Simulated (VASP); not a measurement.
# Mg3WSe2 (an interface model) (v_r1.s) in VASP: a series of runs, part 2 of 2

VASP 6.6.1.

## 3. Single point, PBEsol+D4

INCAR reads:

```
SYSTEM = Mg3WSe2
PREC = Accurate
ENCUT = 520
EDIFF = 1E-6
ISMEAR = 1
SIGMA = 0.1
LREAL = .FALSE.
LASPH = .TRUE.
NELM = 120
ALGO = Normal
ISIF = 2
LWAVE = .FALSE.
LCHARG = .FALSE.
LDIPOL = .TRUE.
IDIPOL = 3
DIPOL = 0.5 0.5 0.513
GGA = PS
IVDW = 13
NBANDS = 25
GGA_COMPAT = .FALSE.
NELMDL = -8
```

KPOINTS reads:

```
Automatic mesh
0
G
  12 12 1
  0 0 0
```

POSCAR reads:

```
Mg3WSe2
1.0
    3.2499140245      0.0000000000      0.0000000000
   -1.6249570122      2.8145081053      0.0000000000
    0.0000000000      0.0000000000     25.3967271055
Mg Se W
3 2 1
Direct
    0.6666666667      0.3333333333      0.2756260667
    0.3333333333      0.6666666667      0.3765235247
    0.6666666667      0.3333333333      0.4750995627
    0.6666666667      0.3333333333      0.5837844076
    0.6666666667      0.3333333333      0.7165495504
    0.3333333333      0.6666666667      0.6503889284
```

Potentials or basis: VASP PAW PBE potentials, release 64 (Mg, Se, W_sv).

On the command line:

```sh
cat potpaw_PBE.64/Mg/POTCAR potpaw_PBE.64/Se/POTCAR potpaw_PBE.64/W_sv/POTCAR > POTCAR
mpirun -np 1 vasp_std > vasp.out
```

OUTCAR:

```text
SYSTEM = Mg3WSe2
   PREC = Accurate
   ENCUT = 520
   EDIFF = 1E-6
   ISMEAR = 1
   LREAL = .FALSE.
   LASPH = .TRUE.
   NELM = 120
   ISIF = 2
   GGA = PS
   IVDW = 13
   NELMDL = -8

 ion  position               nearest neighbor table
   1  0.667  0.333  0.276-   2 3.18   2 3.18   2 3.18
   2  0.333  0.667  0.377-   3 3.13   3 3.13   3 3.13   1 3.18   1 3.18   1 3.18
   3  0.667  0.333  0.475-   4 2.76   2 3.13   2 3.13   2 3.13
   4  0.667  0.333  0.584-   6 2.53   6 2.53   6 2.53   3 2.76
   5  0.667  0.333  0.717-   6 2.52   6 2.52   6 2.52
   6  0.333  0.667  0.650-   5 2.52   5 2.52   5 2.52   4 2.53   4 2.53   4 2.53

  LATTYP: Found a hexagonal cell.
 ALAT       =     3.2499140245
 C/A-ratio  =     7.8145842979

  Lattice vectors:

 A1 = (   3.2499140245,   0.0000000000,   0.0000000000)
 A2 = (  -1.6249570122,   2.8145081053,   0.0000000000)
 A3 = (   0.0000000000,   0.0000000000,  25.3967271055)

Analysis of symmetry for initial positions (statically):
=====================================================================
 Subroutine PRICEL returns:
 Original cell was already a primitive cell.

 Routine SETGRP: Setting up the symmetry group for a
 hexagonal supercell.

 Subroutine GETGRP returns: Found  6 space group operations
 (whereof  6 operations were pure point group operations)
 out of a pool of 24 trial point group operations.

The static configuration has the point symmetry C_3v.

Analysis of symmetry for dynamics (positions and initial velocities):
=====================================================================
 Subroutine PRICEL returns:
 Original cell was already a primitive cell.

 Routine SETGRP: Setting up the symmetry group for a
 hexagonal supercell.

 Subroutine GETGRP returns: Found  6 space group operations
 (whereof  6 operations were pure point group operations)
 out of a pool of 24 trial point group operations.

The dynamic configuration has the point symmetry C_3v.
[... 128 lines left out ...]
   AEXX    =    0.0000 exact exchange contribution
   IVDW    =    13    specifies the selected vdW correction
   LEPSILON=     F    determine dielectric tensor
   LRPA    =     F    only Hartree local field effects (RPA)
 non-spin polarized calculation
 Methfessel and Paxton  Order N= 1 SIGMA  =   0.10
  energy-cutoff  :      520.00
  volume of cell :      232.30
 maximum number of plane-waves:      6330
   NGX = 13   NGY = 13   NGZ = 95

 dipolmoment           0.000000      0.000000     -0.002504 electrons x Angstroem

 number of electron      32.0000002 magnetization

 dipolmoment           0.000000      0.000000      0.017668 electrons x Angstroem

 Free energy of the ion-electron system (eV)
  ---------------------------------------------------
  ext. energy  EPLUGINS =         0.00000000
  ---------------------------------------------------
  free energy    TOTEN  =       -27.84131911 eV

  energy without entropy =      -27.83789500  energy(sigma->0) =      -27.84017774

 E-fermi :   1.1320     XC(G=0):  -5.8845

 val. band max:        1.1001329129   @ k =   0.3333   0.1667   0.0000
 cond. band min:       1.1458270998   @ k =   0.1667   0.0833   0.0000
 fundamental gap:      0.0456941869
 Fermi energy:         1.1319829707

 k-point     1 :       0.0000    0.0000    0.0000
  band No.  band energies     occupation
      1     -74.1745      2.00000
      2     -38.4648      2.00000
      3     -38.2863      2.00000
      4     -38.2863      2.00000
      5     -15.3687      2.00000
      6     -14.1001      2.00000
[... 521 lines left out ...]
     24       4.2053      0.00000
     25       4.5111      0.00000

------------------------ aborting loop because EDIFF is reached ----------------------------------------

 vacuum level on the upper side and lower side of the slab       (xc-potential included)        -0.067        -0.421

  DFT-D4 for vdW energy calculation

  Edisp (eV):   -0.92176

  FORCE on cell =-STRESS in cart. coord.  units (eV):
  Direction    XX          YY          ZZ          XY          YZ          ZX
  --------------------------------------------------------------------------------------
  -------------------------------------------------------------------------------------
  Total      -0.08339    -0.08339     0.19889    -0.00000    -0.00000     0.00000
  in kB      -0.57513    -0.57513     1.37173    -0.00000    -0.00000     0.00000
  external pressure =        0.07 kB  Pullay stress =        0.00 kB

 VOLUME and BASIS-vectors are now :
 -----------------------------------------------------------------------------
  energy-cutoff  :      520.00
  volume of cell :      232.30
      direct lattice vectors                 reciprocal lattice vectors
     3.249914025  0.000000000  0.000000000     0.307700448  0.177650936  0.000000000
    -1.624957012  2.814508105  0.000000000     0.000000000  0.355301873  0.000000000
     0.000000000  0.000000000 25.396727105     0.000000000  0.000000000  0.039375152

 POSITION                                       TOTAL-FORCE (eV/Angst)
 -----------------------------------------------------------------------------------
      1.62496      0.93817      7.00000        -0.000000      0.000000     -0.018954
     -0.00000      1.87634      9.56247        -0.000000      0.000000      0.013908
      1.62496      0.93817     12.06597        -0.000000      0.000000      0.013391
      1.62496      0.93817     14.82621        -0.000000      0.000000     -0.062967
      1.62496      0.93817     18.19801        -0.000000      0.000000      0.054295
     -0.00000      1.87634     16.51775         0.000000     -0.000000      0.000327
 -----------------------------------------------------------------------------------
    total drift:                                0.000000     -0.000000     -0.000033

  FREE ENERGIE OF THE ION-ELECTRON SYSTEM (eV)
  ---------------------------------------------------
  free  energy   TOTEN  =       -28.7630825705 eV

  energy  without entropy=      -28.7596584554  energy(sigma->0) =      -28.76194120

 vacuum level on the upper side and lower side of the slab         4.697         4.319
```

OSZICAR:

```text
N       E                     dE             d eps       ncg     rms          rms(c)
DAV:   1     0.176901619651E+03    0.17690E+03   -0.14846E+04  1102   0.102E+03
DAV:   2    -0.116306535151E+02   -0.18853E+03   -0.17424E+03  1198   0.211E+02
DAV:   3    -0.284517106180E+02   -0.16821E+02   -0.16381E+02  1280   0.589E+01
[... 22 lines left out ...]
DAV:  26    -0.278412976628E+02   -0.80900E-05   -0.44333E-06  1000   0.131E-02    0.983E-03
DAV:  27    -0.278413037663E+02   -0.61034E-05   -0.42115E-06  1016   0.125E-02    0.640E-03
DAV:  28    -0.278413118976E+02   -0.81314E-05   -0.44079E-06   986   0.141E-02    0.219E-03
DAV:  29    -0.278413166514E+02   -0.47538E-05   -0.23680E-06  1004   0.730E-03    0.716E-04
DAV:  30    -0.278413182025E+02   -0.15510E-05   -0.36261E-07   744   0.295E-03    0.809E-04
DAV:  31    -0.278413191121E+02   -0.90967E-06   -0.12852E-07   800   0.210E-03
   1 F= -.28763083E+02 E0= -.28761941E+02  d E =-.342412E-02
```

stdout:

```text
POSCAR found type information on POSCAR MgSeW
 POSCAR found :  3 types and       6 ions
 scaLAPACK will be used
 -----------------------------------------------------------------------------
|                                                                             |
|                                                                             |
|     You enforced a specific xc type in the INCAR file but a different       |
|     I HOPE YOU KNOW WHAT YOU ARE DOING!                                     |
|                                                                             |
 -----------------------------------------------------------------------------

 LDA part: xc-table for (Slater+PW92), standard interpolation
 POSCAR, INCAR and KPOINTS ok, starting setup
 FFT: planning ... GRIDC
 FFT: planning ... GRID_SOFT
 FFT: planning ... GRID
 WAVECAR not read
 entering main loop
```

Run time: 5.1 min. Hardware: 1 thread of Intel Xeon Platinum 8375C at 2.90GHz (Ice Lake), shared host; peak memory 0.39 GiB.

Results:

```yaml
Free_energy: -28.7631 eV
Largest_force: 0.063 eV/Å
Band_gap_on_the_k_mesh: zero (band 16 reaches 1.19 eV, above the bottom of band 17 at 1.08 eV)
Dispersion_energy_per_atom: -0.154 eV
```

Forces on the atoms (eV/Å):
```
Mg   0.000  0.000 -0.019
Mg   0.000  0.000  0.014
Mg   0.000  0.000  0.013
Se   0.000  0.000 -0.063
Se   0.000  0.000  0.054
W    0.000  0.000  0.000
```

Levels at points of the mesh, in eV from the Fermi level:
| k point | band 12 | band 13 | band 14 | band 15 | band 16 | band 17 | band 18 | band 19 | band 20 | band 21 |
| --- | --- | --- | --- | --- | --- | --- | --- | --- | --- | --- |
| (0.00, 0.00, 0.00) | -3.72 | -2.57 | -2.56 | -2.56 | -1.88 | 0.18 | 1.54 | 1.54 | 1.82 | 1.82 |
| (0.50, 0.00, 0.00) | -2.61 | -2.30 | -1.77 | -1.75 | -0.83 | -0.06 | 1.03 | 1.20 | 1.62 | 1.89 |

Caveat: the PAW data sets were made with another functional, which shifts forces and pressure a little; spin-orbit coupling is left out, which moves the levels of the heavy elements.

## 4. Relaxation of the atoms, PBEsol+D4

INCAR reads:

```
ALGO     = Normal         # electronic algorithm
DIPOL    = 0.5 0.5 0.517
EDIFF    = 1E-7           # SCF threshold, eV
EDIFFG   = -0.08          # ionic threshold
ENCUT    = 520            # plane-wave cutoff, eV
GGA      = PS             # functional
GGA_COMPAT= False        
IBRION   = 2              # ionic algorithm
IDIPOL   = 3            
ISIF     = 2              # what is computed and relaxed
ISMEAR   = 1              # smearing method
IVDW     = 13             # dispersion correction
LASPH    = True           # aspherical terms in the spheres
LCHARG   = False          # write CHGCAR
LDIPOL   = True         
LREAL    = False          # projectors in reciprocal space
LWAVE    = False          # write WAVECAR
NELM     = 120            # most SCF steps
NELMDL   = -8           
NELMIN   = 4            
NSW      = 80             # ionic steps
PREC     = Accurate       # precision mode
SIGMA    = 0.1            # smearing width, eV
```

KPOINTS reads:

```
k-points
0
Gamma
  8 8 1
```

POSCAR reads:

```
Mg3WSe2
1.0
    3.2499140430      0.0000000000      0.0000000000
   -1.6249570215      2.8145080893      0.0000000000
    0.0000000000      0.0000000000     25.3967271055
Mg Se W
3 2 1
Selective dynamics
Direct
    0.6666670000      0.3333330000      0.2756260667  F F F
    0.3333330000      0.6666670000      0.3767557730  T T T
    0.6666670000      0.3333330000      0.4778854793  T T T
    0.6666670000      0.3333330000      0.5920734212  T T T
    0.6666670000      0.3333330000      0.7243739333  T T T
    0.3333340000      0.6666660000      0.6582236773  T T T
```

On the command line:

```sh
cat potpaw_PBE.64/Mg/POTCAR potpaw_PBE.64/Se/POTCAR potpaw_PBE.64/W_sv/POTCAR > POTCAR
mpirun -np 1 vasp_std > vasp.out
```

Wall time 8.1 min (1 thread of Intel Xeon Platinum 8375C at 2.90GHz (Ice Lake), shared host); peak memory 0.37 GiB.

Results (log left out):

```yaml
Free_energy: -28.7629 eV
Energy_gained_by_relaxing: 1.0 meV/atom
Ionic_steps: 7
Band_gap_on_the_k_mesh: zero (band 16 reaches 1.17 eV, above the bottom of band 17 at 1.03 eV)
Dispersion_energy_per_atom: -0.152 eV
```

Step by step:
| step | energy change (eV) | largest force on free atoms (eV/Å) | pressure (GPa) |
| --- | --- | --- | --- |
| 1 | 0.0000 | 0.3092 | -0.64 |
| 2 | -0.0028 | 0.1907 | -0.84 |
| 3 | -0.0028 | 0.1682 | -0.83 |
| 4 | -0.0039 | 0.0947 | -0.95 |
| 5 | -0.0039 | 0.1011 | -0.96 |
| 6 | -0.0046 | 0.0941 | -0.95 |
| 7 | -0.0062 | 0.0731 | -0.91 |

Final structure:
```
CELL_PARAMETERS angstrom
3.24991 0.00000 0.00000
-1.62496 2.81451 0.00000
0.00000 0.00000 25.39673
ATOMIC_POSITIONS crystal
Mg 0.66667 0.33333 0.27563
Mg 0.33333 0.66667 0.37737
Mg 0.66667 0.33333 0.47677
Se 0.66667 0.33333 0.59091
Se 0.66667 0.33333 0.72422
W 0.33333 0.66667 0.65778
```

Levels at points of the mesh, in eV from the Fermi level:
| k point | band 12 | band 13 | band 14 | band 15 | band 16 | band 17 | band 18 | band 19 | band 20 |
| --- | --- | --- | --- | --- | --- | --- | --- | --- | --- |
| (0.00, 0.00, 0.00) | -3.65 | -2.63 | -2.50 | -2.50 | -1.91 | 0.02 | 1.60 | 1.60 | 1.84 |
| (0.50, 0.00, 0.00) | -2.57 | -2.23 | -1.76 | -1.73 | -0.81 | -0.09 | 1.05 | 1.24 | 1.61 |

Caveat: the PAW data sets were made with another functional, which shifts forces and pressure a little; spin-orbit coupling is left out, which moves the levels of the heavy elements; the relaxation stopped at a loose force limit of 0.08 eV/Å, so its end isn't a converged minimum.

## 5. The runs side by side

```tsv
task	cell	k mesh	atoms held fixed (from 0)	gap on the mesh (eV)	largest force (eV/Å)
single point	a = 3.250, b = 3.250, c = 25.397 Å, angles 90.0, 90.0, 120.0°, 6 atoms	8 × 8 × 1	-	none	0.06
single point	a = 3.250, b = 3.250, c = 25.397 Å, angles 90.0, 90.0, 120.0°, 6 atoms	12 × 12 × 1	-	none	0.06
relaxation of the atoms	atoms relaxed from a = 3.250, b = 3.250, c = 25.397 Å, angles 90.0, 90.0, 120.0°, 6 atoms	8 × 8 × 1	[0]	none	-
```

Alike in all rows: level PBEsol+D4; potentials or basis VASP PAW PBE potentials, release 64 (Mg, Se, W_sv); no spin polarisation; cutoff (eV) 520; smearing methfessel-paxton 0.1 eV.

Caveats: the PAW data sets were made with another functional, which shifts forces and pressure a little; spin-orbit coupling is left out, which moves the levels of the heavy elements; the relaxation stopped at a loose force limit of 0.08 eV/Å, so its end isn't a converged minimum (some runs).

Absolute energies hang on the potentials; compare differences alone.
